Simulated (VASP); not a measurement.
Energy against volume of MnSb (NiAs type). Computed with RPBE GGA, VASP's PBE PAW potentials (set 64) (plane waves; VASP 6.6.1). Run with 520 eV cut-off, 9×9×6 Γ-centred mesh, first-order Methfessel-Paxton smearing of 0.10 eV, potentials Mn_pv Sb.

Shape and ions are relaxed at each volume.

```csv
V (Å³/atom),E (eV/atom)
20.779,-6.21366
21.421,-6.21557
22.064,-6.21048
22.706,-6.20054
```

**Question.** Fit these four points and predict the energy of the run at 20.136 Å³/atom.

**Answer.** A cubic in V^(−2/3), the third-order Birch-Murnaghan form, passes through the four points with V0 = 21.25 Å³/atom and B0 = 63 GPa, and gives -6.2020 eV/atom there. The run gave -6.2041 eV/atom, -2.1 meV/atom from the fit; all five points give B0 = 57 GPa.

The compound is MnSb in the NiAs type structure. It was relaxed first.
